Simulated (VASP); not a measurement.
RuSi (B20) is relaxed at rising pressure, each step from the one before. Symmetry mostly holds the structure type, and other phases were not tried. The k-mesh is the same at all pressures.

Here is the system:

```yaml
crystal:
  lattice:
    - [4.73517, 0.00000, 0.00000]
    - [0.00000, 4.73517, 0.00000]
    - [0.00000, 0.00000, 4.73517]
  atoms:
    - { symbol: Si, position: [0.16232, 0.33768, 0.66232] }
    - { symbol: Si, position: [0.66232, 0.16232, 0.33768] }
    - { symbol: Si, position: [0.83768, 0.83768, 0.83768] }
    - { symbol: Si, position: [0.33768, 0.66232, 0.16232] }
    - { symbol: Ru, position: [0.87047, 0.62953, 0.37047] }
    - { symbol: Ru, position: [0.37047, 0.87047, 0.62953] }
    - { symbol: Ru, position: [0.12953, 0.12953, 0.12953] }
    - { symbol: Ru, position: [0.62953, 0.37047, 0.87047] }
```

The numbers are results of PBE GGA, VASP's PBE PAW potentials (set 64) (plane waves; VASP 6.6.1), not measurements. Settings: 500 eV cut-off, 5×5×5 Γ-centred mesh, Gaussian smearing of 0.050 eV, potentials Si Ru_pv.

```json
[
 {"P (GPa)": "0", "V (Å³/atom)": "13.27", "H − H(0) (eV/atom)": "0.000", "space group": "P2_13", "k-mesh": "5×5×5"},
 {"P (GPa)": "5", "V (Å³/atom)": "12.98", "H − H(0) (eV/atom)": "0.410", "space group": "P2_13", "k-mesh": "5×5×5"},
 {"P (GPa)": "10", "V (Å³/atom)": "12.71", "H − H(0) (eV/atom)": "0.811", "space group": "P2_13", "k-mesh": "5×5×5"},
 {"P (GPa)": "20", "V (Å³/atom)": "12.28", "H − H(0) (eV/atom)": "1.590", "space group": "P2_13", "k-mesh": "5×5×5"},
 {"P (GPa)": "30", "V (Å³/atom)": "…", "H − H(0) (eV/atom)": "…", "space group": "P2_13", "k-mesh": "5×5×5"},
 {"P (GPa)": "45", "V (Å³/atom)": "…", "H − H(0) (eV/atom)": "…", "space group": "P2_13", "k-mesh": "5×5×5"}
]
```

### Question
Some entries are withheld; supply them.

### Answer

- 45, V (Å³/atom): 11.46
- 45, H − H(0) (eV/atom): 3.438
- 30, V (Å³/atom): 11.91
- 30, H − H(0) (eV/atom): 2.345

Pressures at which the relaxation failed are left out.

The compound is RuSi in the B20 structure.
